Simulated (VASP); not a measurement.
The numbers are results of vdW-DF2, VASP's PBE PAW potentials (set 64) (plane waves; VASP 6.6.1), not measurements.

Input for VASP

**INCAR**
```
AGGAC = 0.0
LWAVE = .False.
LCHARG = .False.
LASPH = .True.
ALGO = Normal
ISMEAR = 0   ! Gaussian
SIGMA = 0.05   ! width (eV)
EDIFF = 1E-7   ! SCF stop (eV)
ICHARG = 11
ZAB_VDW = -1.8867
LUSE_VDW = .True.
GGA = ML
LREAL = .False.
LORBIT = 11
ENCUT = 520
NELM = 100
PREC = Accurate
SYSTEM = K
```

File POSCAR:
```
K
4.4776380
 -0.5773502809   0.5773502809   0.5773502809
  0.5773502809  -0.5773502809   0.5773502809
  0.5773502809   0.5773502809  -0.5773502809
K
1
Cart
  0.0000000000   0.0000000000   0.0000000000
```

File KPOINTS:
```
k-points along high-symmetry lines
15
Line-mode
Reciprocal
  0.000000   0.000000   0.000000 ! GAMMA
  0.500000  -0.500000   0.500000 ! H

  0.500000  -0.500000   0.500000 ! H
  0.000000  -0.000000   0.500000 ! N

  0.000000  -0.000000   0.500000 ! N
  0.000000   0.000000   0.000000 ! GAMMA

  0.000000   0.000000   0.000000 ! GAMMA
  0.250000   0.250000   0.250000 ! P

  0.250000   0.250000   0.250000 ! P
  0.500000  -0.500000   0.500000 ! H

  0.250000   0.250000   0.250000 ! P
  0.000000  -0.000000   0.500000 ! N
```

POTCAR, in this order: K_sv (PBE.64 set). Program: vasp_std. Read from the step before: CHGCAR.

Output of the run:

File OSZICAR:
```
       N       E                     dE             d eps       ncg     rms          rms(c)
DAV:   1     0.488842940295E+02    0.48884E+02   -0.36894E+03  1440   0.864E+02
DAV:   2     0.239206035261E+01   -0.46492E+02   -0.45988E+02  1448   0.213E+02
DAV:   3     0.943058527750E+00   -0.14490E+01   -0.14478E+01  2352   0.349E+01
DAV:   4     0.908709741752E+00   -0.34349E-01   -0.34330E-01  2144   0.417E+00
DAV:   5     0.908105981943E+00   -0.60376E-03   -0.60371E-03  2384   0.294E-01
DAV:   6     0.908104718193E+00   -0.12638E-05   -0.12637E-05  2328   0.170E-02
DAV:   7     0.908104715394E+00   -0.27983E-08   -0.27631E-08  2496   0.837E-04
   1 F= 0.90810472E+00 E0= 0.90848576E+00  d E =-.762083E-03
```

File OUTCAR:
```
 val. band max:        0.4243204138   @ k =   0.0714   0.0714   0.4286

 cond. band min:       0.4400937656   @ k =   0.1071  -0.1071   0.5000



 k-point     1 :       0.0000    0.0000    0.0000
  band No.  band energies     occupation
      1     -32.3919      2.00000
      2     -15.8271      2.00000
      3     -15.8271      2.00000
      4     -15.8271      2.00000
      5      -2.3428      2.00000
      6       4.0108      0.00000
      7       4.0109      0.00000
      8       4.0109      0.00000

 k-point     2 :       0.0357   -0.0357    0.0357
  band No.  band energies     occupation
      1     -32.3917      2.00000
      2     -15.8286      2.00000
      3     -15.8278      2.00000
      4     -15.8278      2.00000
      5      -2.3089      2.00000
      6       3.9807      0.00000
      7       3.9808      0.00000
      8       4.0300      0.00000

 k-point     3 :       0.0714   -0.0714    0.0714
  band No.  band energies     occupation
      1     -32.3913      2.00000
      2     -15.8327      2.00000
      3     -15.8300      2.00000
      4     -15.8300      2.00000
      5      -2.2079      2.00000
      6       3.8989      0.00000
      7       3.8989      0.00000
      8       4.0870      0.00000

 k-point     4 :       0.1071   -0.1071    0.1071
  band No.  band energies     occupation
      1     -32.3907      2.00000
      2     -15.8391      2.00000
      3     -15.8334      2.00000
      4     -15.8334      2.00000
      5      -2.0414      2.00000
      6       3.7861      0.00000
      7       3.7861      0.00000
      8       4.1833      0.00000

 k-point     5 :       0.1429   -0.1429    0.1429
  band No.  band energies     occupation
      1     -32.3898      2.00000
      2     -15.8469      2.00000
      3     -15.8380      2.00000
      4     -15.8380      2.00000
      5      -1.8122      2.00000
      6       3.6649      0.00000
      7       3.6649      0.00000
      8       3.8619      0.00000
...
```

The density is held fixed in this step, so its total energy and stress have no physical meaning. The occupations follow from a Fermi level fitted to the k-points of the path alone, not to a uniform mesh, so they don't show the true filling. K is a metal, and the printed band maximum and minimum are no sign of a gap.

The compound is K in the bcc structure. It was relaxed first, which changed the volume by -6 %.
